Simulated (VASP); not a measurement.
VASP runs on Re (hcp) share one base input (PBE GGA, plane waves, VASP's PBE PAW potentials (set 64)) and change the settings named in each case.

### POSCAR
```
Re
1
    1.3584130000    -2.4583340000     0.0000000000
    1.3584130000     2.4583340000     0.0000000000
    0.0000000000     0.0000000000     4.3408590000
Re
2
Direct
  0.3333330000   0.6666670000   0.2500000000
  0.6858190000   0.3524850000   0.7500000000
```

File KPOINTS:
```
Automatic mesh
0
Gamma
14 14 8
0 0 0
```

### INCAR
```
LASPH = .TRUE.   ! aspherical one-centre terms
ENCUT = 400   ! plane-wave cut-off (eV)
LMAXMIX = 6   ! l cut-off of mixed one-centre charges
LWAVE = .FALSE.
SIGMA = 0.1   ! width (eV)
PREC = Accurate
LCHARG = .FALSE.
GGA = PE   ! PBE
EDIFF = 1E-6
ISMEAR = 1   ! Methfessel-Paxton
LREAL = .FALSE.
SYSTEM = Re
ISIF = 2   ! forces and stress, cell fixed
NELM = 100
ALGO = Normal   ! blocked Davidson
```

POTCAR, in this order: Re (PBE.64 set). Program: vasp_std.

```csv
change,E(σ→0) (eV/atom),largest force (eV/Å),−TS (eV)
base run,-12.3733,0.288,-0.0009
"ISMEAR = 0, NELECT = 13.5, SIGMA = 0.05",-14.3566,0.267,-0.0029
"ISMEAR = 0, NELECT = 13.9, SIGMA = 0.05",-12.7744,0.275,-0.0030
"ISMEAR = 0, NELECT = 13.98, SIGMA = 0.05",-12.4536,0.287,-0.0031
"ISMEAR = 0, NELECT = 14.02, SIGMA = 0.05",-12.2928,0.295,-0.0029
"ISMEAR = 0, NELECT = 14.1, SIGMA = 0.05",-11.9702,0.310,-0.0023
"ISMEAR = 0, NELECT = 14.5, SIGMA = 0.05",-10.3263,0.420,-0.0013
```
 Charged cells carry a uniform compensating background. Their total energies depend on the arbitrary zero of the average potential, so the lower energies with fewer electrons don't mean that Re is more stable when it loses them. Unless said otherwise, spin-orbit coupling is left out, though it shifts the bands of the heavy elements here.

Left out are runs that ran out of time, are held back, or changed the cell or the kind of run, fixed moments of cells without a moment, rows past the twelfth, gaps on odd meshes, pressures of charged cells and columns that move by less than the noise.

The compound is Re in the hcp structure. The cell was not relaxed at this level, it is distorted from the ideal structure.
